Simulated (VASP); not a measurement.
A convergence study with VASP on Cd (hcp): a few settings are varied, all else stays as given below, so the limit is that of these other settings. The cell's lengths are 1 % over those of the tabulated start and one atom is moved, so it is off equilibrium.

```xyz
2
Lattice="1.5049 -2.6066 0.0000 1.5049 2.6066 0.0000 0.0000 0.0000 5.6762" Properties=species:S:1:pos:R:3 pbc="T T T"
Cd     1.5049     0.8689     1.4190
Cd     1.5655    -0.8689     4.2571
```

Calculation: PBE GGA, VASP's PBE PAW potentials (set 64) (plane waves; VASP). The last row used: LREAL = Auto, 600 eV cut-off, 12×12×5 Γ-centred mesh, first-order Methfessel-Paxton smearing of 0.10 eV, potentials Cd.

```tsv
setting	E (eV/atom)	pressure (GPa)	largest force (eV/Å)	plane waves
ENCUT = 300, LREAL = .FALSE., PREC = Normal	-0.7394	1.34	0.015	556
ENCUT = 400, LREAL = .FALSE., PREC = Normal	-0.7367	0.52	0.015	828
ENCUT = 500, LREAL = .FALSE., PREC = Normal	-0.7378	1.40	0.015	1161
ENCUT = 600, LREAL = .FALSE., PREC = Normal	-0.7374	1.30	0.016	1509
ENCUT = 500, LREAL = .FALSE., PREC = Accurate	-0.7378	1.40	0.015	1161
ENCUT = 600, LREAL = .FALSE., PREC = Accurate	-0.7374	1.30	0.015	1509
ENCUT = 300, LREAL = Auto, PREC = Normal	-0.7399	1.33	0.014	556
ENCUT = 400, LREAL = Auto, PREC = Normal	-0.7361	0.56	0.015	828
ENCUT = 500, LREAL = Auto, PREC = Normal	-0.7377	1.41	0.014	1161
ENCUT = 600, LREAL = Auto, PREC = Normal	-0.7379	1.22	0.023	1509
ENCUT = 300, LREAL = Auto, PREC = Accurate	[?]	[?]	[?]	556
ENCUT = 400, LREAL = Auto, PREC = Accurate	-0.7373	0.50	0.014	828
ENCUT = 500, LREAL = Auto, PREC = Accurate	[?]	1.40	0.015	1161
ENCUT = 600, LREAL = Auto, PREC = Accurate	-0.7376	1.30	0.016	1509
```

**Question.** Complete the blanks.

**Answer.** 
- ENCUT = 300, LREAL = Auto, PREC = Accurate, E (eV/atom): -0.7402
- ENCUT = 300, LREAL = Auto, PREC = Accurate, pressure (GPa): 1.35
- ENCUT = 300, LREAL = Auto, PREC = Accurate, largest force (eV/Å): 0.017
- ENCUT = 500, LREAL = Auto, PREC = Accurate, E (eV/atom): -0.7383

Left out are rungs that failed or repeat a setting and relaxations that didn't move; long series are thinned to 24 rows.

The compound is Cd in the hcp structure. The cell was not relaxed at this level, it is distorted from the ideal structure.
